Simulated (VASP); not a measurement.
Given:

```
CELL_PARAMETERS angstrom
      0.00000     1.88044     1.88044
      1.88044     0.00000     1.88044
      1.88044     1.88044     0.00000
ATOMIC_POSITIONS crystal
  Pd 0.00000 0.00000 0.00000
```

The numbers are results of LDA (Ceperley-Alder, Perdew-Zunger), VASP's LDA PAW potentials (set 64) (plane waves; VASP), not measurements. Settings: 520 eV cut-off, 16×16×16 Γ-centred mesh, first-order Methfessel-Paxton smearing of 0.10 eV, potentials Pd.

Q: The job: Pd (fcc), 1 atom, LDA, static run, 520 eV, 16×16×16 Γ-centred mesh. Roughly how much core time does it take on a busy server core?

A: About 6 core-seconds (one run on a shared machine, a rough figure). It had 145 irreducible k-points, 9 bands, up to 370 plane waves and 11 electronic steps.

The compound is Pd in the fcc structure. This cell is one point of a volume scan, at 0.94 of the reference volume.
